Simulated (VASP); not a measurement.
Calculation: PBE GGA, VASP's PBE PAW potentials (set 64) (plane waves; VASP).

VASP ran on this input.

INCAR:
```
ISMEAR  =  0   # Gaussian
LMAXMIX  =  4   # l cut-off of mixed one-centre charges
LREAL  =  .FALSE.
LWAVE  =  .FALSE.
LASPH  =  .TRUE.   # aspherical one-centre terms
ENCUT  =  400
PREC  =  Accurate
EDIFF  =  1E-6   # SCF stop (eV)
NELM  =  100
GGA  =  PE
LCHARG  =  .TRUE.
SIGMA  =  0.05
SYSTEM  =  Sr(ZnAs)2
ALGO  =  Normal
```

POSCAR:
```
Sr(ZnAs)2
4.2584230
  0.9999999700   0.0000000000   0.0000000000
 -0.4999999850   0.8660253344   0.0000000000
  0.0000000000   0.0000000000   1.7153381694
Sr Zn As
1 2 2
Direct
  0.0000000000   0.0000000000   0.0000000000
  0.6666670000   0.3333330000   0.3710630106
  0.3333330000   0.6666670000   0.6289369894
  0.6666670000   0.3333330000   0.7294030079
  0.3333330000   0.6666670000   0.2705969921
```

File KPOINTS:
```
Automatic mesh
0
Gamma
6 6 3
0 0 0
```

POTCAR, in this order: Sr_sv Zn As (PBE.64 set). Program: vasp_std.

What VASP printed:

**OUTCAR**
```
 ion  position               nearest neighbor table
   1  0.000  0.000  0.000-   4 3.15   5 3.15   5 3.15   4 3.15   4 3.15   5 3.15   2 3.66   3 3.66
                             3 3.66   2 3.66   3 3.66   2 3.66
   2  0.667  0.333  0.371-   5 2.57   5 2.57   5 2.57   4 2.62   1 3.66   1 3.66   1 3.66
   3  0.333  0.667  0.629-   4 2.57   4 2.57   4 2.57   5 2.62   1 3.66   1 3.66   1 3.66
   4  0.667  0.333  0.729-   3 2.57   3 2.57   3 2.57   2 2.62   1 3.15   1 3.15   1 3.15
   5  0.333  0.667  0.271-   2 2.57   2 2.57   2 2.57   3 2.62   1 3.15   1 3.15   1 3.15
  LATTYP: Found a hexagonal cell.
 ALAT       =     4.2584228723
 C/A-ratio  =     1.7153382208
 Subroutine PRICEL returns:
 Original cell was already a primitive cell.
 Subroutine GETGRP returns: Found 12 space group operations
The static configuration has the point symmetry D_3d.
The dynamic configuration has the point symmetry D_3d.
 Subroutine INISYM returns: Found 12 space group operations
 Subroutine IBZKPT returns following result:
 Found     17 irreducible k-points:

 Following reciprocal coordinates:
            Coordinates               Weight
  0.000000  0.000000  0.000000      1.000000
  0.166667 -0.000000  0.000000      6.000000
  0.333333  0.000000  0.000000      6.000000
  0.500000  0.000000  0.000000      3.000000
  0.166667  0.166667  0.000000      6.000000
  0.333333  0.166667  0.000000     12.000000
  0.333333  0.333333  0.000000      2.000000
  0.000000  0.000000  0.333333      2.000000
  0.166667 -0.000000  0.333333      6.000000
  0.000000  0.166667  0.333333      6.000000
  0.333333  0.000000  0.333333      6.000000
  0.000000  0.333333  0.333333      6.000000
  0.500000  0.000000  0.333333      6.000000
  0.166667  0.166667  0.333333     12.000000
  0.333333  0.166667  0.333333     12.000000
 -0.166667  0.500000  0.333333     12.000000
  0.333333  0.333333  0.333333      4.000000
   k-points           NKPTS =     17   k-points in BZ     NKDIM =     17   number of bands    NBANDS=     26
   number of dos      NEDOS =    301   number of ions     NIONS =      5
...
```

OSZICAR:
```
       N       E                     dE             d eps       ncg     rms          rms(c)
DAV:   1     0.265747156137E+03    0.26575E+03   -0.17812E+04   884   0.154E+03
DAV:   2     0.665678651129E+01   -0.25909E+03   -0.25384E+03   918   0.342E+02
DAV:   3    -0.168463193680E+02   -0.23503E+02   -0.23356E+02  1050   0.107E+02
DAV:   4    -0.175829623890E+02   -0.73664E+00   -0.73523E+00  1462   0.152E+01
DAV:   5    -0.175918764986E+02   -0.89141E-02   -0.89076E-02  1168   0.144E+00    0.192E+01
DAV:   6    -0.165119564808E+02    0.10799E+01   -0.43137E+00  1096   0.389E+01    0.106E+01
DAV:   7    -0.165131884808E+02   -0.12320E-02   -0.20142E+00   948   0.996E+00    0.314E+00
DAV:   8    -0.165093609180E+02    0.38276E-02   -0.60447E-02  1156   0.151E+00    0.864E-01
DAV:   9    -0.165045168374E+02    0.48441E-02   -0.26938E-02   970   0.102E+00    0.202E-01
DAV:  10    -0.165048040601E+02   -0.28722E-03   -0.20469E-03  1042   0.301E-01    0.101E-01
DAV:  11    -0.165049601607E+02   -0.15610E-03   -0.27378E-04  1188   0.142E-01    0.325E-02
DAV:  12    -0.165049980576E+02   -0.37897E-04   -0.82884E-05  1124   0.908E-02    0.113E-02
DAV:  13    -0.165050021563E+02   -0.40987E-05   -0.12656E-05  1046   0.302E-02    0.403E-03
DAV:  14    -0.165050032994E+02   -0.11431E-05   -0.18018E-06   732   0.782E-03    0.263E-03
DAV:  15    -0.165050033340E+02   -0.34584E-07   -0.32073E-07   578   0.481E-03
   1 F= -.16505003E+02 E0= -.16505002E+02  d E =-.240512E-05
```

**OUTCAR**
```
------------------------ aborting loop because EDIFF is reached ----------------------------------------
  FORCE on cell =-STRESS in cart. coord.  units (eV):
  Direction    XX          YY          ZZ          XY          YZ          ZX
  --------------------------------------------------------------------------------------
  Total        0.0206633      0.0206633      0.0194681      0.0000000      0.0000000      0.0000000
  in kB        0.2885909      0.2885909      0.2718985      0.0000000      0.0000000      0.0000000
  external PRESSURE =       0.2830268 kB  Pullay stress =       0.0000000 kB
  volume of cell :      114.72
      direct lattice vectors                 reciprocal lattice vectors
     4.258422872  0.000000000  0.000000000     0.234828722  0.135578433  0.000000000
    -2.129211436  3.687902203  0.000000000     0.000000000  0.271156865  0.000000000
     0.000000000  0.000000000  7.304635513     0.000000000  0.000000000  0.136899370
 POSITION                                       TOTAL-FORCE (eV/Angst)
 -----------------------------------------------------------------------------------
      0.00000      0.00000      0.00000        -0.000000      0.000000     -0.000000
      2.12921      1.22930      2.71048         0.000000     -0.000000     -0.013441
     -0.00000      2.45860      4.59416        -0.000000      0.000000      0.013441
      2.12921      1.22930      5.32802         0.000000     -0.000000      0.005146
     -0.00000      2.45860      1.97661        -0.000000      0.000000     -0.005146
 -----------------------------------------------------------------------------------
    total drift:                                0.000000      0.000000      0.000000
  FREE ENERGIE OF THE ION-ELECTRON SYSTEM (eV)
  ---------------------------------------------------
  free  energy   TOTEN  =       -16.5050033340 eV

  energy  without entropy=      -16.5050009289  energy(sigma->0) =      -16.50500213
```
(Selected blocks of OUTCAR.)

The structure comes from a computed database's SrZn2As2 entry (P-3m1); how it stands against other phases isn't given here. It was relaxed first.
